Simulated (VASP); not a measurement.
Output of a VASP run:

OSZICAR:
```
       N       E                     dE             d eps       ncg     rms          rms(c)
DAV:   1     0.725018085284E+02    0.72502E+02   -0.93452E+03  8296   0.165E+03
DAV:   2    -0.720478483800E+00   -0.73222E+02   -0.72233E+02  8304   0.245E+02
DAV:   3    -0.243586330934E+01   -0.17154E+01   -0.17133E+01  9976   0.464E+01
DAV:   4    -0.243924901474E+01   -0.33857E-02   -0.33856E-02  9248   0.203E+00
DAV:   5    -0.243925370341E+01   -0.46887E-05   -0.46887E-05 10000   0.630E-02    0.453E+00
DAV:   6    -0.222621297109E+01    0.21304E+00   -0.97781E-01  8144   0.215E+01    0.328E+00
DAV:   7    -0.221469510295E+01    0.11518E-01   -0.27420E-02 10048   0.295E+00    0.165E+00
DAV:   8    -0.220938798823E+01    0.53071E-02   -0.15584E-03 10664   0.718E-01    0.446E-02
DAV:   9    -0.220938611419E+01    0.18740E-05   -0.25011E-04 11056   0.224E-01    0.301E-02
DAV:  10    -0.220938704177E+01   -0.92758E-06   -0.23452E-05  8760   0.685E-02    0.249E-03
DAV:  11    -0.220938680808E+01    0.23369E-06   -0.16939E-07  5224   0.534E-03
   1 F= -.22093868E+01 E0= -.22086276E+01  d E =-.151837E-02
```

File OUTCAR:
```
------------------------ aborting loop because EDIFF is reached ----------------------------------------
  FORCE on cell =-STRESS in cart. coord.  units (eV):
  Direction    XX          YY          ZZ          XY          YZ          ZX
  --------------------------------------------------------------------------------------
  Total        0.8676898      0.8946137      0.6927027     -0.0038373     -0.0034129     -0.0032091
  in kB       48.1951168     49.6905807     38.4755993     -0.2131411     -0.1895672     -0.1782441
  external PRESSURE =      45.4537656 kB  Pullay stress =       0.0000000 kB
  volume of cell :       28.85
      direct lattice vectors                 reciprocal lattice vectors
     2.614360000  0.000000000  0.000000000     0.382502792  0.220838107  0.000000000
    -1.307180000  2.264102000  0.000000000     0.000000000  0.441676214  0.000000000
     0.000000000  0.000000000  4.873160000     0.000000000  0.000000000  0.205205657
 POSITION                                       TOTAL-FORCE (eV/Angst)
 -----------------------------------------------------------------------------------
     -0.01984      1.47415      1.22484         0.028692      0.046797     -0.034362
      1.32702      0.78996      3.64832        -0.028692     -0.046797      0.034362
 -----------------------------------------------------------------------------------
    total drift:                                0.000000      0.000000      0.000000
  FREE ENERGIE OF THE ION-ELECTRON SYSTEM (eV)
  ---------------------------------------------------
  free  energy   TOTEN  =        -2.2093868081 eV

  energy  without entropy=       -2.2078684365  energy(sigma->0) =       -2.20862762
```
(Selected blocks of OUTCAR.)

POSCAR:
```
Zn
1
    2.6143600000     0.0000000000     0.0000000000
   -1.3071800000     2.2641020000     0.0000000000
    0.0000000000     0.0000000000     4.8731600000
Zn
2
Direct
  0.3179580000   0.6510950000   0.2513440000
  0.6820420000   0.3489050000   0.7486560000
```

Task: Reconstruct the remaining input files.

Result: One answer among several that fit: the input of the run itself, PBE GGA, plane waves, VASP's PBE PAW potentials (set 64).

### INCAR
```
LREAL=.FALSE.   # projection in real space or not
ISIF=2   # forces and stress, cell fixed
NELM=100   # most electronic steps
GGA=PE   # PBE
LASPH=.TRUE.
ISMEAR=0   # Gaussian
ALGO=Normal
LCHARG=.FALSE.
ENCUT=300   # plane-wave cut-off (eV)
LWAVE=.FALSE.
LMAXMIX=4   # l cut-off of mixed one-centre charges
SYSTEM=Zn
EDIFF=1E-6
PREC=Accurate
SIGMA=0.1   # width (eV)
```

**KPOINTS**
```
Automatic mesh
0
Gamma
10 10 5
0 0 0
```

POTCAR, in this order: Zn (PBE.64 set). Program: vasp_std.

At this cut-off the stress carries a Pulay error, which pulls relaxed volumes low.

The structure comes from a computed database's Zn entry; how it stands against other phases isn't given here. The cell was not relaxed at this level, atoms are displaced from their ideal sites.
